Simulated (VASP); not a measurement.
Method: revPBE GGA, VASP's PBE PAW potentials (set 64) (plane waves; VASP 6.6.1).

VASP input:

KPOINTS:
```
Regular mesh
0
gamma
 6 6 6
```

### POSCAR
```
As2Se3
1.0
  4.5355870000   0.0000000000   0.0000000000
  0.0000000000  10.4804870000   0.0000000000
 -4.4371690000   0.0000000000  12.1741620000
As Se
8 12
Direct
  0.3803500000   0.1973800000   0.2633700000
  0.6196500000   0.8026200000   0.7366300000
  0.6196500000   0.6973800000   0.2366300000
  0.3803500000   0.3026200000   0.7633700000
  0.1088500000   0.3219000000   0.4849400000
  0.8911500000   0.6781000000   0.5150600000
  0.8911500000   0.8219000000   0.0150600000
  0.1088500000   0.1781000000   0.9849400000
  0.8689100000   0.1242500000   0.4009000000
  0.1310900000   0.8757500000   0.5991000000
  0.1310900000   0.6242500000   0.0991000000
  0.8689100000   0.3757500000   0.9009000000
  0.3143000000   0.4003800000   0.3441800000
  0.6857000000   0.5996200000   0.6558200000
  0.6857000000   0.9003800000   0.1558200000
  0.3143000000   0.0996200000   0.8441800000
  0.5486300000   0.2935900000   0.1195700000
  0.4513700000   0.7064100000   0.8804300000
  0.4513700000   0.7935900000   0.3804300000
  0.5486300000   0.2064100000   0.6195700000
```

**INCAR**
```
# general
SYSTEM  = As2Se3
PREC    = Accurate
ENCUT   = 180
LREAL   = Auto
LASPH   = .TRUE.

# electronic loop
EDIFF   = 1E-6
NELM    = 100
ALGO    = Normal
LMAXMIX = 4

# smearing
ISMEAR  = 0
SIGMA   = 0.136

# functional
GGA     = RE

# ions
ISIF    = 2

# output
LWAVE   = .FALSE.
LCHARG  = .FALSE.
```

POTCAR, in this order: As Se (PBE.64 set). Program: vasp_std.

Output of the run:

File OSZICAR:
```
       N       E                     dE             d eps       ncg     rms          rms(c)
DAV:   1     0.383674322365E+03    0.38367E+03   -0.24549E+04 10736   0.595E+02
DAV:   2    -0.407409619121E+02   -0.42442E+03   -0.40940E+03 13400   0.164E+02
DAV:   3    -0.758945655254E+02   -0.35154E+02   -0.34808E+02 12465   0.511E+01
DAV:   4    -0.771323477797E+02   -0.12378E+01   -0.12307E+01 14936   0.863E+00
DAV:   5    -0.771589745698E+02   -0.26627E-01   -0.26584E-01 13311   0.128E+00    0.157E+01
DAV:   6    -0.760563714436E+02    0.11026E+01   -0.31554E+00 13728   0.457E+00    0.102E+01
DAV:   7    -0.760282009511E+02    0.28170E-01   -0.10421E+00 12544   0.277E+00    0.191E+00
DAV:   8    -0.760290883677E+02   -0.88742E-03   -0.62726E-02 14424   0.783E-01    0.593E-01
DAV:   9    -0.760323175482E+02   -0.32292E-02   -0.13454E-02 12456   0.361E-01    0.188E-01
DAV:  10    -0.760333213152E+02   -0.10038E-02   -0.19223E-03 13744   0.139E-01    0.835E-02
DAV:  11    -0.760338398785E+02   -0.51856E-03   -0.60130E-04 12448   0.860E-02    0.338E-02
DAV:  12    -0.760339335952E+02   -0.93717E-04   -0.11806E-04 12496   0.356E-02    0.186E-02
DAV:  13    -0.760339504635E+02   -0.16868E-04   -0.21506E-05 12760   0.155E-02    0.712E-03
DAV:  14    -0.760339545457E+02   -0.40822E-05   -0.72810E-06 12952   0.806E-03    0.219E-03
DAV:  15    -0.760339553603E+02   -0.81459E-06   -0.55465E-07  7984   0.279E-03
   1 F= -.76033955E+02 E0= -.76033955E+02  d E =-.104990E-11
```

### OUTCAR
```
------------------------ aborting loop because EDIFF is reached ----------------------------------------
  FORCE on cell =-STRESS in cart. coord.  units (eV):
  Direction    XX          YY          ZZ          XY          YZ          ZX
  --------------------------------------------------------------------------------------
  Total       -0.6829900      0.5157755     -0.6171565      0.0000000      0.0000000      0.0538015
  in kB       -1.8909102      1.4279639     -1.7086451      0.0000000      0.0000000      0.1489535
  external PRESSURE =      -0.7238638 kB  Pullay stress =       0.0000000 kB
  volume of cell :      578.70
      direct lattice vectors                 reciprocal lattice vectors
     4.535587000  0.000000000  0.000000000     0.220478628  0.000000000  0.080358791
     0.000000000 10.480487000  0.000000000     0.000000000  0.095415413  0.000000000
    -4.437169000  0.000000000 12.174162000     0.000000000  0.000000000  0.082141177
 POSITION                                       TOTAL-FORCE (eV/Angst)
 -----------------------------------------------------------------------------------
      0.55649      2.06864      3.20631        -0.116835     -0.044010     -0.016238
     -0.45808      8.41185      8.96785         0.116835      0.044010      0.016238
      1.76051      7.30888      2.88077         0.116835     -0.044010      0.016238
     -1.66209      3.17160      9.29339        -0.116835      0.044010     -0.016238
     -1.65806      3.37367      5.90374        -0.079538      0.049693      0.037576
      1.75648      7.10682      6.27042         0.079538     -0.049693     -0.037576
      3.97506      8.61391      0.18334         0.079538      0.049693     -0.037576
     -3.87665      1.86657     11.99082        -0.079538     -0.049693      0.037576
      2.16216      1.30220      4.88062         0.077901     -0.078846      0.054855
     -2.06374      9.17829      7.29354        -0.077901      0.078846     -0.054855
      0.15485      6.54244      1.20646        -0.077901     -0.078846     -0.054855
     -0.05643      3.93804     10.96770         0.077901      0.078846      0.054855
     -0.10165      4.19618      4.19010         0.056013      0.048182     -0.026103
      0.20007      6.28431      7.98406        -0.056013     -0.048182      0.026103
      2.41865      9.43642      1.89698        -0.056013      0.048182      0.026103
     -2.32023      1.04407     10.27718         0.056013     -0.048182     -0.026103
      1.95781      3.07697      1.45566         0.059542      0.046856     -0.022995
     -1.85939      7.40352     10.71850        -0.059542     -0.046856      0.022995
      0.35920      8.31721      4.63142        -0.059542      0.046856      0.022995
     -0.26078      2.16328      7.54275         0.059542     -0.046856     -0.022995
 -----------------------------------------------------------------------------------
    total drift:                                0.000000     -0.000000      0.000000
  FREE ENERGIE OF THE ION-ELECTRON SYSTEM (eV)
  ---------------------------------------------------
  free  energy   TOTEN  =       -76.0339553603 eV

  energy  without entropy=      -76.0339553603  energy(sigma->0) =      -76.03395536
```
(Selected blocks of OUTCAR.)

At this cut-off the stress carries a Pulay error, which pulls relaxed volumes low.

The structure comes from a computed database's As2Se3 entry, a phase known from measurement. The cell was not relaxed at this level. The run is one of a series of settings (ENCUT = 180, SIGMA = 0.136, KPOINTS 6×6×6 Γ-centred mesh against the base run), some of them coarse on purpose.
